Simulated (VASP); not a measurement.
Runs of VASP 6.6.1 on BeB. All rows change the cell; the cell of one of them follows. Symmetry: Pm-3m, No. 221, cubic system. The conventional cell has a = 2.397 Å, b = 2.397 Å, c = 2.397 Å, α = 90.00°, β = 90.00°, γ = 90.00°. Be (site symmetry m-3m) has 8 B at 2.08 Å as nearest neighbours. Around B (site symmetry m-3m) lie 8 Be at 2.08 Å. The cell was built by a generator and needn't be a form met in nature.

```csv
task,cell,k mesh,cutoff (eV),mesh quality,gap on the mesh (eV),pressure (GPa),relaxed volume (Å³/atom)
single point,"species swapped into the MnNi type (Pm-3m, No. 221)",22 × 22 × 22,520,not flagged,none,0.1,-
relaxation of cell and atoms,"relaxed from: species swapped into the MnNi type (Pm-3m, No. 221)",6 × 6 × 6,600,coarse,none,-0.1,6.94
single point,"species swapped into the MnNi type (Pm-3m, No. 221)",6 × 6 × 6,520,coarse,none,0.1,-
relaxation of cell and atoms,"relaxed from: species swapped into the MnNi type (Pm-3m, No. 221)",22 × 22 × 22,600,not flagged,none,0.0,(a)
```

Alike in all rows: level PBE; potentials or basis VASP PAW PBE potentials, release 64 (Be, B); no spin polarisation; smearing gaussian 0.1 eV.

Q: Estimate the missing entries.

A: (a) 6.89.

Caveats: some runs use coarse meshes; the volume moved by over 15 % at a fixed basis, so the end points are rough (some runs).

A gap of «none» marks a metal or a gap under the smearing width.

Wall time of the runs with 2 atoms in the input: PBE single point (2 runs), 2.5 to 23 s each; PBE cell relaxation (2 runs), 5.7 to 28 s each. They ran on one MPI rank of Intel Xeon Platinum 8259CL (Skylake/Cascade Lake). Launch command: `mpirun -np 1 vasp_std > vasp.out`. The times give a sense of scale, and aren't a controlled comparison. The hosts were shared with other jobs, which can slow a run.
